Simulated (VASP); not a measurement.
## VASP 6.6.1 run: LaAs

INCAR

```
GGA = PE
ISMEAR = -1
LASPH = .TRUE.
PREC = Medium
EDIFF = 1E-7
ISIF = 3
SIGMA = 0.02
ALGO = All
NSW = 40
LCHARG = .FALSE.
NELM = 120
NBANDS = 15
EDIFFG = 0.001
ENCUT = 600
LREAL = .FALSE.
IBRION = 2
LWAVE = .FALSE.
```

KPOINTS

```
KPOINTS created by Atomic Simulation Environment
0
Gamma
6 6 6
0 0 0
```

POSCAR

```
La As
 1.0000000000000000
     0.0000000000000000    3.6520868628000001    3.6520868628000001
     3.6520868628000001    0.0000000000000000    3.6520868628000001
     3.6520868628000001    3.6520868628000001    0.0000000000000000
 La  As
   1   1
Cartesian
  0.0000000000000000  0.0000000000000000  0.0000000000000000
  1.8260434314000000  1.8260434314000000  1.8260434314000000
```

The recommended PBE PAW datasets give the neutral cell 16 valence electrons.

Command

```
mpirun -np 1 vasp_std
```

Problem. Predict the outcome of this run.

Solution. It converged. Results: relaxed cell vector lengths 4.813, 4.813, 4.813 Å; relaxed cell volume 78.84 Å³.

OSZICAR

```
N       E                     dE             d eps       ncg     rms           ort
DAV:   1     0.142723562748E+03    0.14272E+03   -0.73837E+03   240   0.155E+03
DAV:   2     0.732247046236E+01   -0.13540E+03   -0.12556E+03   240   0.191E+02
DAV:   3    -0.108383430724E+02   -0.18161E+02   -0.17745E+02   240   0.108E+02
DAV:   4    -0.120380893174E+02   -0.11997E+01   -0.11966E+01   240   0.232E+01
DAV:   5    -0.120605709072E+02   -0.22482E-01   -0.22472E-01   240   0.311E+00
SDA:   6    -0.999483539644E+01    0.20657E+01   -0.22472E-01   240   0.543E+01   0.000E+00
CGA:   7    -0.109957598672E+02   -0.10009E+01   -0.99683E+00   240   0.104E+01  -0.865E-01
CGA:   8    -0.111846786364E+02   -0.18892E+00   -0.18918E+00   240   0.396E+00   0.116E-01
CGA:   9    -0.112273674243E+02   -0.42689E-01   -0.42864E-01   240   0.287E+00   0.337E-03
CGA:  10    -0.112626799542E+02   -0.35313E-01   -0.35331E-01   240   0.215E+00   0.400E-03
...
CGA:  20    -0.117300357248E+02   -0.54777E-05   -0.55108E-05   240   0.102E-04  -0.421E-06
CGA:  21    -0.117300393700E+02   -0.36452E-05   -0.36808E-05   240   0.534E-05  -0.314E-06
CGA:  22    -0.117300413512E+02   -0.19812E-05   -0.20107E-05   240   0.337E-05  -0.242E-06
CGA:  23    -0.117300426351E+02   -0.12839E-05   -0.13228E-05   240   0.205E-05  -0.295E-06
CGA:  24    -0.117300433682E+02   -0.73307E-06   -0.75459E-06   240   0.115E-05  -0.194E-06
CGA:  25    -0.117300437885E+02   -0.42032E-06   -0.42210E-06   240   0.629E-06  -0.172E-07
CGA:  26    -0.117300440377E+02   -0.24917E-06   -0.24631E-06   240   0.343E-06   0.343E-07
CGA:  27    -0.117300441949E+02   -0.15729E-06   -0.15857E-06   240   0.213E-06  -0.108E-07
CGA:  28    -0.117300442944E+02   -0.99496E-07   -0.10956E-06   240   0.167E-06  -0.506E-07
   3 F= -.11730044E+02 E0= -.11730044E+02  d E =-.400676E+00
```

Standard output (part)

```
POSCAR found type information on POSCAR LaAs
 POSCAR found :  2 types and       2 ions
 LDA part: xc-table for (Slater+PW92), standard interpolation
 POSCAR, INCAR and KPOINTS ok, starting setup
 WAVECAR not read
 entering main loop
 gam= 0.000 g(H,U,f)=  0.525E+01 0.183E+00 0.209E-09 ort(H,U,f) = 0.000E+00 0.000E+00 0.000E+00
 gam= 0.000 trial= 0.400  step=  0.3670 mean=  0.4000
 gam= 0.191 g(H,U,f)=  0.101E+01 0.322E-01 0.846E-14 ort(H,U,f) =-0.147E+00 0.609E-01 0.138E-13
 gam= 0.191 trial= 0.397  step=  0.3704 mean=  0.3967
 gam= 0.382 g(H,U,f)=  0.392E+00 0.421E-02 0.133E-11 ort(H,U,f) =-0.623E-02 0.178E-01 0.471E-11
 gam= 0.382 trial= 0.394  step=  0.2141 mean=  0.3941
 gam= 0.724 g(H,U,f)=  0.285E+00 0.188E-02 0.186E-14 ort(H,U,f) =-0.700E-02 0.733E-02-0.340E-14
 gam= 0.724 trial= 0.376  step=  0.2461 mean=  0.3761
 gam= 0.751 g(H,U,f)=  0.214E+00 0.125E-02 0.119E-14 ort(H,U,f) =-0.217E-02 0.257E-02-0.104E-14
 gam= 0.751 trial= 0.363  step=  0.2779 mean=  0.3631
 gam= 0.515 g(H,U,f)=  0.107E+00 0.427E-02 0.417E-14 ort(H,U,f) = 0.770E-03-0.685E-03 0.129E-12
 gam= 0.515 trial= 0.355  step=  0.2692 mean=  0.3546
 gam= 0.523 g(H,U,f)=  0.535E-01 0.449E-02 0.108E-13 ort(H,U,f) =-0.293E-02 0.290E-02-0.112E-12
 gam= 0.523 trial= 0.346  step=  0.3266 mean=  0.3460
 gam= 0.538 g(H,U,f)=  0.292E-01 0.193E-02 0.301E-14 ort(H,U,f) =-0.304E-02 0.309E-02 0.580E-14
 gam= 0.538 trial= 0.344  step=  0.3622 mean=  0.3441
...
```

```tsv
ionic step	ΔE (meV/atom)	volume (Å³)	largest force (eV/Å)	pressure (GPa)	electronic steps
1	0.0	97.42	0.000	-5.81	36
2	-183.3	74.56	0.000	2.64	38
3	-200.3	78.84	0.000	-0.02	28
```

 The volume moved far on the plane waves of the start cell, so a restart from CONTCAR is due.

On sound settings the PBE relaxation ends at 78.90 Å³.

Timing: the VASP run behind this (2 atoms in its input) took 1.9 min of wall time on one MPI rank of Intel Xeon Platinum 8488C. The host was shared with other jobs.
